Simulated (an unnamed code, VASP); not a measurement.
# PtRh (Pt-Rh stack, (100) layers): VASP beside the unnamed code, part 2 of 2

Wanted: the spread between two codes on one cell, functional and k mesh. The cell is taken from a series of runs on this material, whose earlier steps may have relaxed, scaled, displaced or heated it; both programs get it as it stands.

VASP 6.6.1 and the unnamed code.

So far: The structure; the unnamed code: zone-centre phonons, PBEsol.

## (3) VASP: zone-centre phonons, PBEsol

Level of this step: PBEsol; plane waves and PAW (Pt, Rh_pv) (VASP).

The same cell, functional, mesh and smearing now go to VASP, with its own data sets.

Lines of VASP's logs that name or quote its potential files are left out.

Input file INCAR:

```
SYSTEM = PtRh
PREC = Accurate
ENCUT = 500
EDIFF = 1E-08
NELM = 120
ISMEAR = -1
SIGMA = 0.1
LREAL = .FALSE.
ALGO = Normal
GGA = PS
NBANDS = 18
LASPH = .TRUE.
LORBIT = 11
LWAVE = .FALSE.
LCHARG = .FALSE.
ISIF = 2
IBRION = 8
GGA_COMPAT = .FALSE.
NELMDL = -8
KPAR = 2
```

Input file POSCAR:

```
PtRh
1.0
    2.6054244305      0.0000000000      0.0000000000
    0.0000000000      2.6054244305      0.0000000000
    0.0000000000      0.0000000000     27.5999999560
Pt Rh
1 1
Direct
    0.0000000000      0.0000000000      0.1991265810
    0.5000000000      0.5000000000      0.2682647241
```

Input file KPOINTS:

```
Automatic mesh
0
Gamma
20 20 1
0 0 0
```

The projector-augmented-wave data sets are Pt and Rh_pv (PBE family, release 64).

On the command line:

```
mpirun -np 2 vasp_std
```

Numbers of over 12 decimals in the logs are rounded to 6 here.

The program printed:

```text
[banner, memory and clock lines left out]
running    2 mpi-ranks, on    1 nodes
 distrk:  each k-point on    1 cores,    2 groups
 distr:  one band on    1 cores,    1 groups

 POSCAR found type information on POSCAR PtRh
 POSCAR found :  2 types and       2 ions
|                                                                             |
|               ----> ADVICE to this user running VASP <----                  |
|                                                                             |
|     You enforced a specific xc type in the INCAR file but a different       |
|     [... a line on the potential file left out ...]
|     I HOPE YOU KNOW WHAT YOU ARE DOING!                                     |
|                                                                             |

 LDA part: xc-table for (Slater+PW92), standard interpolation
 POSCAR, INCAR and KPOINTS ok, starting setup
 FFT: planning ... GRIDC
 FFT: planning ... GRID_SOFT
 FFT: planning ... GRID
 WAVECAR not read
 entering main loop
       N       E                     dE             d eps       ncg     rms          rms(c)
DAV:   1     0.143322148299E+03    0.14332E+03   -0.12296E+04  2976   0.103E+03
DAV:   2    -0.910267830770E+01   -0.15242E+03   -0.14870E+03  3238   0.246E+02
DAV:   3    -0.139395328073E+02   -0.48369E+01   -0.47178E+01  2726   0.454E+01
DAV:   4    -0.140106384523E+02   -0.71106E-01   -0.69830E-01  3344   0.533E+00
DAV:   5    -0.140116213412E+02   -0.98289E-03   -0.98222E-03  2846   0.486E-01
DAV:   6    -0.140116581723E+02   -0.36831E-04   -0.36831E-04  3470   0.702E-02
DAV:   7    -0.140116589028E+02   -0.73051E-06   -0.73056E-06  2896   0.641E-03
DAV:   8    -0.140116589350E+02   -0.32209E-07   -0.32104E-07  2958   0.943E-04    0.152E+01
DAV:   9    -0.140538504503E+02   -0.42192E-01   -0.15972E+01  2576   0.226E+01    0.126E+01
DAV:  10    -0.155800445957E+02   -0.15262E+01   -0.44783E+01  2568   0.377E+01    0.138E+01
DAV:  11    -0.130539266555E+02    0.25261E+01   -0.22588E+01  2556   0.271E+01    0.211E+00
DAV:  12    -0.130224184862E+02    0.31508E-01   -0.30601E-01  2552   0.383E+00    0.932E-01
DAV:  13    -0.130143608595E+02    0.80576E-02   -0.63510E-02  2914   0.155E+00    0.393E-01
DAV:  14    -0.130135454155E+02    0.81544E-03   -0.28182E-03  2948   0.429E-01    0.951E-02
[...]
DAV:  24    -0.130134971445E+02   -0.53747E-05   -0.14056E-07  2166   0.116E-03    0.287E-04
DAV:  25    -0.130135007087E+02   -0.35642E-05   -0.11786E-07  2094   0.793E-04    0.136E-04
DAV:  26    -0.130135015030E+02   -0.79435E-06   -0.12981E-08  2396   0.370E-04    0.840E-05
DAV:  27    -0.130135019619E+02   -0.45886E-06   -0.98876E-09  1924   0.233E-04    0.537E-05
DAV:  28    -0.130135020504E+02   -0.88560E-07   -0.12332E-09  2262   0.158E-04    0.213E-05
DAV:  29    -0.130135020865E+02   -0.36081E-07   -0.10877E-10  1868   0.496E-05    0.152E-05
DAV:  30    -0.130135020987E+02   -0.12195E-07    0.12904E-10  1818   0.380E-05    0.972E-06
DAV:  31    -0.130135021027E+02   -0.39731E-08    0.22922E-10  1892   0.177E-05
   1 F= -.13013502E+02 E0= -.12958468E+02  d E =-.110068E+00
 Linear response reoptimize wavefunctions to high precision
DAV:   1    -0.130135021049E+02   -0.22769E-08    0.23824E-10  1816   0.178E-05
DAV:   2    -0.130135021049E+02    0.25466E-10    0.25711E-10  1780   0.389E-06
 Linear response DOF=           4
 Linear response progress:
  Degree of freedom:   1/  4
       N       E                     dE             d eps       ncg     rms          rms(c)
RMM:   1    -0.231058310556E+00   -0.23106E+00   -0.23576E-01  8019   0.301E+00
RMM:   2    -0.227978230833E+00    0.30801E-02   -0.16831E-02  6403   0.690E-01    0.141E-01
RMM:   3    -0.227459588028E+00    0.51864E-03   -0.48962E-04  6638   0.146E-01    0.787E-02
RMM:   4    -0.227099595002E+00    0.35999E-03   -0.61184E-04  6784   0.129E-01    0.171E-02
RMM:   5    -0.227088310895E+00    0.11284E-04   -0.12399E-05  6819   0.251E-02    0.120E-02
RMM:   6    -0.227073383863E+00    0.14927E-04   -0.76300E-06  6932   0.184E-02    0.235E-02
RMM:   7    -0.227037591624E+00    0.35792E-04   -0.48959E-06  6906   0.149E-02    0.104E-03
RMM:   8    -0.227027548570E+00    0.10043E-04   -0.82206E-08  7329   0.307E-03    0.408E-04
RMM:   9    -0.227024370098E+00    0.31785E-05    0.30412E-08  7103   0.809E-04    0.184E-04
RMM:  10    -0.227023738432E+00    0.63167E-06   -0.22974E-08  7436   0.297E-04    0.208E-04
RMM:  11    -0.227023651564E+00    0.86868E-07    0.24396E-08  7048   0.163E-04    0.267E-05
RMM:  12    -0.227023718169E+00   -0.66605E-07    0.44911E-09  7654   0.619E-05    0.104E-05
RMM:  13    -0.227023739173E+00   -0.21004E-07    0.20861E-09  7370   0.258E-05    0.359E-06
RMM:  14    -0.227023729454E+00    0.97186E-08   -0.52365E-10  7264   0.148E-05    0.233E-06
 first order change of Fermi-energy  -0.13865E-03
 force on displaced ion       1 direction 1 :  -4.672   0.000  -0.005
 Linear response progress:
  Degree of freedom:   2/  4
       N       E                     dE             d eps       ncg     rms          rms(c)
RMM:   1    -0.325532794879E+00   -0.32553E+00   -0.22308E-01  4662   0.328E+00
RMM:   2    -0.324990590461E+00    0.54220E-03   -0.11416E-02  3637   0.613E-01    0.309E-01
RMM:   3    -0.326409470900E+00   -0.14189E-02   -0.25718E-03  3656   0.320E-01    0.458E-01
RMM:   4    -0.324789781366E+00    0.16197E-02   -0.15331E-03  3699   0.264E-01    0.181E-01
RMM:   5    -0.325308006116E+00   -0.51822E-03   -0.67433E-04  3641   0.156E-01    0.946E-02
RMM:   6    -0.325154760165E+00    0.15325E-03   -0.11622E-04  3650   0.762E-02    0.118E-02
RMM:   7    -0.325055234325E+00    0.99526E-04   -0.10389E-05  3994   0.185E-02    0.103E-02
RMM:   8    -0.325007973028E+00    0.47261E-04   -0.13757E-06  3783   0.824E-03    0.124E-03
RMM:   9    -0.325000899124E+00    0.70739E-05   -0.10072E-07  3905   0.216E-03    0.793E-04
RMM:  10    -0.325004665112E+00   -0.37660E-05   -0.19635E-08  3805   0.789E-04    0.211E-04
RMM:  11    -0.325004735283E+00   -0.70171E-07   -0.17904E-08  3910   0.502E-04    0.138E-04
RMM:  12    -0.325006740837E+00   -0.20056E-05   -0.69005E-09  3996   0.213E-04    0.630E-05
RMM:  13    -0.325008824318E+00   -0.20835E-05   -0.16751E-08  4116   0.340E-04    0.441E-05
RMM:  14    -0.325008667550E+00    0.15677E-06    0.74468E-09  4264   0.110E-04    0.201E-05
RMM:  15    -0.325008851878E+00   -0.18433E-06    0.18546E-08  4094   0.602E-05    0.146E-05
RMM:  16    -0.325008808433E+00    0.43445E-07   -0.11641E-09  4371   0.620E-05    0.885E-06
RMM:  17    -0.325008862525E+00   -0.54092E-07   -0.23290E-09  4162   0.397E-05    0.496E-06
RMM:  18    -0.325008933574E+00   -0.71049E-07   -0.24621E-09  4339   0.311E-05    0.327E-06
RMM:  19    -0.325008927282E+00    0.62920E-08   -0.80580E-09  3933   0.174E-05    0.153E-06
 first order change of Fermi-energy   0.17336E+00
 force on displaced ion       1 direction 3 :  -0.000  -0.000  -8.610
 Linear response progress:
  Degree of freedom:   3/  4
       N       E                     dE             d eps       ncg     rms          rms(c)
RMM:   1    -0.355180936953E+00   -0.35518E+00    0.25752E+01  4489   0.808E+01
RMM:   2    -0.483575337031E+00   -0.12839E+00   -0.14929E-01  6453   0.335E+00    0.132E-01
RMM:   3    -0.483406350625E+00    0.16899E-03   -0.29214E-03  7377   0.414E-01    0.689E-02
RMM:   4    -0.482556428657E+00    0.84992E-03   -0.43800E-04  7770   0.155E-01    0.188E-02
RMM:   5    -0.482440389367E+00    0.11604E-03   -0.49940E-05  8559   0.444E-02    0.139E-02
RMM:   6    -0.482433385311E+00    0.70041E-05   -0.15334E-05  7522   0.244E-02    0.198E-02
RMM:   7    -0.482418958645E+00    0.14427E-04   -0.94998E-06  7231   0.158E-02    0.151E-03
RMM:   8    -0.482427123766E+00   -0.81651E-05   -0.38104E-06  8298   0.532E-03    0.763E-04
RMM:   9    -0.482428876764E+00   -0.17530E-05   -0.27546E-06  7904   0.198E-03    0.277E-04
RMM:  10    -0.482429841693E+00   -0.96493E-06   -0.17446E-06  8370   0.996E-04    0.182E-04
RMM:  11    -0.482429674864E+00    0.16683E-06   -0.11655E-06  8138   0.627E-04    0.343E-05
RMM:  12    -0.482429556738E+00    0.11813E-06   -0.73389E-07  8638   0.386E-04    0.142E-05
RMM:  13    -0.482429567765E+00   -0.11027E-07   -0.54419E-07  8208   0.260E-04    0.873E-06
RMM:  14    -0.482429654136E+00   -0.86371E-07   -0.40457E-07  7853   0.193E-04    0.444E-06
RMM:  15    -0.482429723840E+00   -0.69704E-07   -0.26799E-07  8064   0.142E-04    0.126E-06
RMM:  16    -0.482429737030E+00   -0.13190E-07   -0.21599E-07  7547   0.105E-04    0.157E-06
RMM:  17    -0.482429741088E+00   -0.40577E-08   -0.15224E-07  6384   0.800E-05    0.267E-06
RMM:  18    -0.482429711604E+00    0.29484E-07   -0.11730E-07  7365   0.632E-05    0.563E-06
RMM:  19    -0.482429721246E+00   -0.96422E-08   -0.89168E-08  6082   0.487E-05    0.598E-06
 first order change of Fermi-energy  -0.13582E-02
 force on displaced ion       2 direction 1 :  -4.685   0.000  -0.004
 Linear response progress:
  Degree of freedom:   4/  4
       N       E                     dE             d eps       ncg     rms          rms(c)
RMM:   1    -0.518972784545E+00   -0.51897E+00    0.27915E+01  2433   0.831E+01
RMM:   2    -0.657421910436E+00   -0.13845E+00   -0.16585E-01  3506   0.348E+00    0.308E-01
RMM:   3    -0.658204156625E+00   -0.78225E-03   -0.33421E-03  3890   0.453E-01    0.212E-01
RMM:   4    -0.659738094717E+00   -0.15339E-02   -0.25390E-03  3795   0.341E-01    0.414E-01
RMM:   5    -0.657935340697E+00    0.18028E-02   -0.13281E-03  3805   0.244E-01    0.551E-02
RMM:   6    -0.657843233672E+00    0.92107E-04   -0.53156E-05  4243   0.478E-02    0.116E-02
RMM:   7    -0.657818088052E+00    0.25146E-04   -0.61427E-06  4281   0.164E-02    0.531E-03
RMM:   8    -0.657814151599E+00    0.39365E-05   -0.93609E-07  4322   0.827E-03    0.126E-03
RMM:   9    -0.657819474084E+00   -0.53225E-05    0.28944E-08  4232   0.264E-03    0.711E-04
RMM:  10    -0.657823125911E+00   -0.36518E-05   -0.17346E-06  4293   0.144E-03    0.262E-04
RMM:  11    -0.657825911851E+00   -0.27859E-05   -0.83541E-07  4252   0.885E-04    0.123E-04
RMM:  12    -0.657828700106E+00   -0.27883E-05   -0.69585E-07  4300   0.692E-04    0.116E-04
RMM:  13    -0.657829567988E+00   -0.86788E-06   -0.30377E-07  4395   0.430E-04    0.409E-05
RMM:  14    -0.657830003294E+00   -0.43531E-06   -0.33416E-07  4394   0.251E-04    0.281E-05
RMM:  15    -0.657830242187E+00   -0.23889E-06   -0.21358E-07  4367   0.202E-04    0.157E-05
RMM:  16    -0.657830361168E+00   -0.11898E-06   -0.25959E-07  4379   0.137E-04    0.108E-05
RMM:  17    -0.657830296292E+00    0.64876E-07   -0.10398E-07  4380   0.101E-04    0.441E-06
RMM:  18    -0.657830298065E+00   -0.17734E-08   -0.94100E-08  4411   0.720E-05    0.342E-06
 first order change of Fermi-energy  -0.17402E+00
 force on displaced ion       2 direction 3 :  -0.000  -0.000  -8.644
 Linear response finished
```

OUTCAR, selected parts (step 3):

```text
ion  position               nearest neighbor table
   1  0.000  0.000  0.199-   2 2.65   2 2.65   2 2.65   2 2.65
   2  0.500  0.500  0.268-   1 2.65   1 2.65   1 2.65   1 2.65

  LATTYP: Found a simple tetragonal cell.
 ALAT       =     2.6054244305
 C/A-ratio  =    10.5932836251

 Subroutine GETGRP returns: Found  8 space group operations
 (whereof  8 operations were pure point group operations)

The static configuration has the point symmetry C_4v.

 Found     66 irreducible k-points:

   k-points           NKPTS =     66   k-points in BZ     NKDIM =     66   number of bands    NBANDS=     18

   dimension x,y,z NGX =    20 NGY =   20 NGZ =  210
   dimension x,y,z NGXF=    40 NGYF=   40 NGZF=  420

   ENCUT  =  500.0 eV  36.75 Ry    6.06 a.u.   4.75  4.75 50.32*2*pi/ulx,y,z

   NELECT =      25.0000    total number of electrons

 k-points in reciprocal lattice and weights: Automatic mesh
   0.00000000  0.00000000  0.00000000       0.003
   0.05000000  0.00000000  0.00000000       0.010
   0.10000000  0.00000000  0.00000000       0.010
   0.15000000  0.00000000  0.00000000       0.010
   0.20000000  0.00000000  0.00000000       0.010
   0.25000000  0.00000000  0.00000000       0.010
   0.30000000  0.00000000  0.00000000       0.010
   0.35000000  0.00000000  0.00000000       0.010
   0.40000000  0.00000000  0.00000000       0.010
[...]
0.50000000  0.45000000  0.00000000       0.010
   0.50000000  0.50000000  0.00000000       0.003

 average (electrostatic) potential at core
       1 -76.7717       2 -85.0404

  Total        0.0222620      0.0222620      0.1318276      0.0000000      0.0000000      0.0000000
  in kB        0.1903748      0.1903748      1.1273298      0.0000000      0.0000000      0.0000000
  external PRESSURE =       0.5026931 kB  Pullay stress =       0.0000000 kB

  energy-cutoff  :      500.00
  volume of cell :      187.36
      direct lattice vectors                 reciprocal lattice vectors
     2.605424430  0.000000000  0.000000000     0.383814625  0.000000000  0.000000000
     0.000000000  2.605424430  0.000000000     0.000000000  0.383814625  0.000000000
     0.000000000  0.000000000 27.599999956     0.000000000  0.000000000  0.036231884

 POSITION                                       TOTAL-FORCE (eV/Angst)
 -----------------------------------------------------------------------------------
      0.00000      0.00000      5.49589         0.000000      0.000000     -0.076921
      1.30271      1.30271      7.40411         0.000000      0.000000      0.076921
 -----------------------------------------------------------------------------------
    total drift:                               -0.000000     -0.000000     -0.000595

 Eigenvectors and eigenvalues of the dynamical matrix
 ----------------------------------------------------

   1 f  =    5.596079 THz    35.161201 2PiTHz  186.665101 cm-1    23.143513 meV
             X         Y         Z           dx          dy          dz
      0.000000  0.000000  5.495894     0.000000    0.000000   -0.586896
      1.302712  1.302712  7.404106     0.000000    0.000000    0.809663

   2 f  =    4.120794 THz    25.891712 2PiTHz  137.454893 cm-1    17.042227 meV
             X         Y         Z           dx          dy          dz
      0.000000  0.000000  5.495894    -0.587134    0.000000    0.000000
      1.302712  1.302712  7.404106     0.809490    0.000000    0.000000

   3 f  =    4.120794 THz    25.891712 2PiTHz  137.454893 cm-1    17.042227 meV
             X         Y         Z           dx          dy          dz
      0.000000  0.000000  5.495894     0.000000   -0.587134   -0.000000
      1.302712  1.302712  7.404106     0.000000    0.809490    0.000000

   4 f/i=    0.002654 THz     0.016673 2PiTHz    0.088514 cm-1     0.010974 meV
             X         Y         Z           dx          dy          dz
      0.000000  0.000000  5.495894     0.809490    0.000000    0.000000
      1.302712  1.302712  7.404106     0.587134    0.000000    0.000000

   5 f/i=    0.002654 THz     0.016673 2PiTHz    0.088514 cm-1     0.010974 meV
             X         Y         Z           dx          dy          dz
      0.000000  0.000000  5.495894     0.000000   -0.809490   -0.000000
      1.302712  1.302712  7.404106     0.000000   -0.587134    0.000000

   6 f/i=    0.005251 THz     0.032991 2PiTHz    0.175143 cm-1     0.021715 meV
             X         Y         Z           dx          dy          dz
      0.000000  0.000000  5.495894     0.000000   -0.000000    0.809663
      1.302712  1.302712  7.404106     0.000000    0.000000    0.586896

 ELASTIC MODULI CONTR FROM IONIC RELAXATION (kBar)
 Direction    XX          YY          ZZ          XY          YZ          ZX
 --------------------------------------------------------------------------------
 XX        -171.5109   -171.5109   -213.6800      0.0000      0.0000     -0.0000
 YY        -171.5109   -171.5109   -213.6800      0.0000      0.0000     -0.0000
 ZZ        -213.6800   -213.6800   -266.2171      0.0000      0.0000     -0.0000
 XY           0.0000      0.0000      0.0000      0.0000      0.0000      0.0000
 YZ           0.0000      0.0000      0.0000      0.0000   -108.2651      0.0000
 ZX          -0.0000     -0.0000     -0.0000      0.0000      0.0000   -103.5799
 --------------------------------------------------------------------------------
```

This run has no spin polarisation. Its electron count is odd, so without a moment it is a metal by construction.

## (4) Side by side

Known differences besides the potentials themselves: the unnamed code cuts the interaction across the vacuum, VASP repeats the sheet without a dipole correction; the data sets hold 35 valence electrons in the unnamed code (on its PAW soft_1 files) and 25 in VASP; the cutoff is 420 eV in the unnamed code and 500 eV in VASP; the unnamed code makes its cores anew for this functional, VASP keeps those of its PBE data sets. Total energies have different zeros and are not compared.

The two programs side by side:

| quantity | unnamed code | VASP | difference |
| --- | --- | --- | --- |
| optical mode 1 to 2 (cm⁻¹) | 137.1 | 137.5 | -0.24 % |
| optical mode 3 (cm⁻¹) | 186.2 | 186.7 | -0.25 % |

Modes are paired by rising frequency, not by their patterns, so a pair may set unlike modes beside each other; they are those without the splitting of longitudinal modes. Where the cell holds vacuum, a pressure given here is an average over it and none of the material.

## (5) Summary of results

```
r.m.s. difference of the optical zone-centre modes, each program's sorted by frequency (zone-centre phonons, PBEsol) : 0.38 cm⁻¹
```

What this shows: The r.m.s. difference of the optical zone-centre modes, each program's sorted by frequency is 0.38 cm⁻¹ (zone-centre phonons, PBEsol). The data sets hold unlike numbers of valence electrons (35 in the unnamed code and 25 in VASP), so part of the differences may come from the potentials. Such differences can come from data sets, numerical settings and the points named under the comparisons, not from the functional's error against experiment.

[Lines on the potential files, build, host, timing and source positions are cut from VASP's logs without a mark.]

[Logs are printed without paths, hosts, clocks, repeated set-up lines and the standing remarks that a program may print on its own settings, such as how far it seeks lower states.]

[Hosts, paths, dates, database ids (printed as entryN), source tags and the programs' standing remarks are cut or masked in the printed files.]

[VASP runs that did not converge can be left out without a line of their own.]
